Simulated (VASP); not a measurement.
```xyz
4
Lattice="4.3159 0.0000 0.0000 -2.1579 3.7377 0.0000 0.0000 0.0000 7.0684" Properties=species:S:1:pos:R:3 pbc="T T T"
Ti     2.1579     1.2459     0.0000
Ti     0.0000     2.4918     3.5342
Se     2.1579     1.2459     4.4192
Se     0.0000     2.4918     0.8850
```

The base run (VASP): PBE GGA, plane waves, VASP's PBE PAW potentials (set 64). Numerical set-up: 400 eV cut-off, 6×6×3 Γ-centred mesh, Gaussian smearing of 0.050 eV, potentials Ti_sv Se.

One setting is varied; ΔE counts from the most expensive setting. The base run took about 30 core-seconds. Times come from single runs on busy shared machines, so they are rough: good to a factor of about 2.

Pressures at a finite cut-off, here 400 eV, hold a Pulay part, which wasn't tested here.

```
setting                                                 cost over the base run  electronic steps  ΔE (meV/atom)  pressure (GPa)
------------------------------------------------------  ----------------------  ----------------  -------------  --------------
KGAMMA = .FALSE., KSPACING = 0.5, KPOINTS file removed    within a factor of 2                15            6.2           -8.49
KGAMMA = .TRUE., KSPACING = 0.35, KPOINTS file removed    within a factor of 2                15            0.9           -8.53
KGAMMA = .TRUE., KSPACING = 0.4, KPOINTS file removed     within a factor of 2                15            0.9           -8.53
base run                                                             reference                15            5.3           -8.51
KGAMMA = .TRUE., KSPACING = 0.25, KPOINTS file removed    within a factor of 2                15            0.8           -8.53
KGAMMA = .TRUE., KSPACING = 0.2, KPOINTS file removed            about 2 times                15            0.0           -8.53
```

Left out are runs that failed, have no time on record or changed the cell.

The structure was generated: TiSe was put into the wurtzite type (P6_3mc), which need not be its known phase. The cell was not relaxed at this level. All runs are without spin polarisation; a magnetic state, which Ti could have here, was not tried and could change the pressure and the energies.
